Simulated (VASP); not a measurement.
Level of theory: PBE GGA, VASP's PBE PAW potentials (set 64) (plane waves; VASP).

VASP ran on this input.

File KPOINTS:
```
k-points along high-symmetry lines
15
Line-mode
Reciprocal
  0.000000   0.000000   0.000000 ! GAMMA
 -0.500000  -0.500000   0.000000 ! X

 -0.500000  -0.500000   0.000000 ! X
 -0.375000  -0.375000   0.250000 ! U

 -0.375000   0.000000   0.375000 ! K
  0.000000   0.000000   0.000000 ! GAMMA

  0.000000   0.000000   0.000000 ! GAMMA
  0.000000   0.000000   0.500000 ! L

  0.000000   0.000000   0.500000 ! L
 -0.500000  -0.250000   0.250000 ! W

 -0.500000  -0.250000   0.250000 ! W
 -0.500000  -0.500000   0.000000 ! X
```

### INCAR
```
SYSTEM  =  PtC
PREC  =  Accurate; ENCUT  =  520; LREAL  =  .FALSE.
LASPH  =  .TRUE.; ICHARG  =  11
EDIFF  =  1E-7; NELM  =  100; ALGO  =  Normal
LMAXMIX  =  6
ISMEAR  =  0; SIGMA  =  0.05
GGA  =  PE
LWAVE  =  .FALSE.; LCHARG  =  .FALSE.; LORBIT  =  11
```

**POSCAR**
```
PtC
1
    0.0000000000     2.3591743538     2.3591743538
    2.3591743538     0.0000000000     2.3591743538
    2.3591743538     2.3591743538     0.0000000000
Pt C
1 1
Direct
  0.0000000000   0.0000000000   0.0000000000
  0.2500000000   0.2500000000   0.2500000000
```

POTCAR, in this order: Pt C (PBE.64 set). Program: vasp_std. Read from the step before: CHGCAR.

The resulting files:

**OSZICAR**
```
       N       E                     dE             d eps       ncg     rms          rms(c)
DAV:   1     0.585314011072E+02    0.58531E+02   -0.72200E+03  2020   0.116E+03
DAV:   2    -0.118711331245E+02   -0.70403E+02   -0.65910E+02  2212   0.228E+02
DAV:   3    -0.136893880244E+02   -0.18183E+01   -0.17941E+01  2349   0.371E+01
DAV:   4    -0.137046791585E+02   -0.15291E-01   -0.15285E-01  2277   0.395E+00
DAV:   5    -0.137048771464E+02   -0.19799E-03   -0.19798E-03  2345   0.451E-01
DAV:   6    -0.137048808432E+02   -0.36968E-05   -0.36965E-05  2294   0.611E-02
DAV:   7    -0.137048809222E+02   -0.78994E-07   -0.78445E-07  2349   0.923E-03
   1 F= -.13704881E+02 E0= -.13703757E+02  d E =-.224767E-02
```

### OUTCAR
```
 val. band max:        8.0706583687   @ k =  -0.4732  -0.4732   0.0536

 cond. band min:       8.0829190868   @ k =  -0.4643  -0.4643   0.0000



 k-point     1 :       0.0000    0.0000    0.0000
  band No.  band energies     occupation
      1      -5.7167      2.00000
      2       1.2935      2.00000
      3       1.2935      2.00000
      4       1.2935      2.00000
      5       4.6711      2.00000
      6       4.6711      2.00000
      7      11.3623      0.00000
      8      13.1573      0.00000
      9      13.1573      0.00000
     10      13.1573      0.00000
     11      20.8668      0.00000

 k-point     2 :      -0.0357   -0.0357    0.0000
  band No.  band energies     occupation
      1      -5.6897      2.00000
      2       1.2711      2.00000
      3       1.3117      2.00000
      4       1.3117      2.00000
      5       4.6486      2.00000
      6       4.6803      2.00000
      7      11.4161      0.00000
      8      13.1081      0.00000
      9      13.1081      0.00000
     10      13.1399      0.00000
     11      20.7111      0.00000

 k-point     3 :      -0.0714   -0.0714    0.0000
  band No.  band energies     occupation
      1      -5.6096      2.00000
      2       1.2070      2.00000
      3       1.3665      2.00000
      4       1.3665      2.00000
      5       4.5833      2.00000
      6       4.7074      2.00000
      7      11.5707      0.00000
      8      12.9598      0.00000
      9      12.9598      0.00000
     10      13.0869      0.00000
     11      20.3197      0.00000

 k-point     4 :      -0.1071   -0.1071    0.0000
  band No.  band energies     occupation
      1      -5.4791      2.00000
      2       1.1089      2.00000
      3       1.4574      2.00000
      4       1.4574      2.00000
      5       4.4812      2.00000
      6       4.7514      2.00000
      7      11.8001      0.00000
      8      12.7120      0.00000
      9      12.7120      0.00000
     10      13.0007      0.00000
...
```

PtC is a metal in this structure: the "val. band max" and "cond. band min" are only the sampled levels next to the Fermi level, and their small distance is no band gap. The density is held fixed in this step and the k-points lie only on lines, so its total energy and stress have no physical meaning, and the Fermi level and occupations, set from these points alone, can differ from those of a full mesh. Unless said otherwise, spin-orbit coupling is left out, though it shifts the bands of the heavy elements here.

The structure was generated: PtC was put into the zinc blende type (F-43m), which need not be its known phase. It was relaxed first, which changed the volume by -10 %.
